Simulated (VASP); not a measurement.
VASP input:

POSCAR:
```
GaP
1
    0.0000000000     2.7795000000     2.7795000000
    2.7795000000     0.0000000000     2.7795000000
    2.7795000000     2.7795000000     0.0000000000
Ga P
1 1
Selective dynamics
Direct
 -0.0125921928   0.0125921928   0.0305810398 F F F
  0.2500000000   0.2500000000   0.2500000000 F F F
```

KPOINTS:
```
Automatic mesh
0
Gamma
6 6 6
0 0 0
```

### INCAR
```
SYSTEM = GaP
PREC = Accurate
ENCUT = 400
EDIFF = 1E-6
NELM = 100
ALGO = Normal
LREAL = .FALSE.
LASPH = .TRUE.
ISMEAR = 0
SIGMA = 0.05
GGA = PE
LMAXMIX = 4
LWAVE = .FALSE.
LCHARG = .FALSE.
ISIF = 2
IBRION = 2
NSW = 40
EDIFFG = -0.01
```

POTCAR, in this order: Ga_d P (PBE.64 set). Program: vasp_std.

What VASP printed:

**standard output**
```
 POSCAR found type information on POSCAR GaP
 POSCAR found :  2 types and       2 ions
 Reading from existing POTCAR
 Reading from existing POTCAR
 LDA part: xc-table for (Slater+PW92), standard interpolation
 POSCAR, INCAR and KPOINTS ok, starting setup
 WAVECAR not read
 entering main loop
       N       E                     dE             d eps       ncg     rms          rms(c)
DAV:   1     0.742994743559E+02    0.74299E+02   -0.80533E+03  2925   0.172E+03
DAV:   2    -0.368059654551E+01   -0.77980E+02   -0.75490E+02  3227   0.300E+02
DAV:   3    -0.919196889182E+01   -0.55114E+01   -0.54504E+01  3607   0.715E+01
DAV:   4    -0.929333144363E+01   -0.10136E+00   -0.10131E+00  3607   0.105E+01
DAV:   5    -0.929558072087E+01   -0.22493E-02   -0.22491E-02  3658   0.126E+00    0.403E+00
DAV:   6    -0.905183065918E+01    0.24375E+00   -0.49195E-01  4372   0.124E+01    0.263E+00
DAV:   7    -0.902882899365E+01    0.23002E-01   -0.10781E-01  3632   0.243E+00    0.109E+00
DAV:   8    -0.902908704916E+01   -0.25806E-03   -0.13839E-02  3440   0.167E+00    0.145E-01
DAV:   9    -0.902950934478E+01   -0.42230E-03   -0.14572E-03  3630   0.642E-01    0.873E-02
DAV:  10    -0.902958952200E+01   -0.80177E-04   -0.13470E-04  4039   0.124E-01    0.443E-02
DAV:  11    -0.902966997104E+01   -0.80449E-04   -0.12401E-04  3107   0.110E-01    0.684E-03
DAV:  12    -0.902966917824E+01    0.79280E-06   -0.46974E-06  3677   0.324E-02
   1 F= -.90296692E+01 E0= -.90296692E+01  d E =-.902967E+01
 reached required accuracy - stopping structural energy minimisation
```

File OUTCAR:
```
------------------------ aborting loop because EDIFF is reached ----------------------------------------
  FORCE on cell =-STRESS in cart. coord.  units (eV):
  Direction    XX          YY          ZZ          XY          YZ          ZX
  --------------------------------------------------------------------------------------
  Total       -0.5544229     -0.4579014     -0.4359110      0.1175318      0.6652697      0.2835974
  in kB      -20.6833908    -17.0825422    -16.2621639      4.3846587     24.8186584     10.5799299
  external PRESSURE =     -18.0093657 kB  Pullay stress =       0.0000000 kB
  volume of cell :       42.95
      direct lattice vectors                 reciprocal lattice vectors
     0.000000000  2.779500000  2.779500000    -0.179888469  0.179888469  0.179888469
     2.779500000  0.000000000  2.779500000     0.179888469 -0.179888469  0.179888469
     2.779500000  2.779500000  0.000000000     0.179888469  0.179888469 -0.179888469
  FREE ENERGIE OF THE ION-ELECTRON SYSTEM (eV)
  ---------------------------------------------------
  free  energy   TOTEN  =        -9.0296691782 eV

  energy  without entropy=       -9.0296691782  energy(sigma->0) =       -9.02966918

 reached required accuracy - stopping structural energy minimisation
```
(Selected blocks of OUTCAR.)

Q: The run ends quietly. Is anything wrong with it?

A: The cause: selective dynamics freezes every atom. The run ends without an error. Against the sound run, the energy per atom (σ→0) rises by 0.037 eV/atom; the pressure rises by 0.44 GPa; the band gap falls by 0.39 eV. To mend it, correct POSCAR.
POSCAR:
```
GaP
1
    0.0000000000     2.7795000000     2.7795000000
    2.7795000000     0.0000000000     2.7795000000
    2.7795000000     2.7795000000     0.0000000000
Ga P
1 1
Direct
 -0.0125921928   0.0125921928   0.0305810398
  0.2500000000   0.2500000000   0.2500000000
```
The mended run (PBE GGA, plane waves, VASP's PBE PAW potentials (set 64)) converges, and its OSZICAR ends with
```
   6 F= -.91029867E+01 E0= -.91029867E+01  d E =-.216668E-04
```

The compound is GaP in the zinc blende structure. The cell was not relaxed at this level, atoms are displaced from their ideal sites.
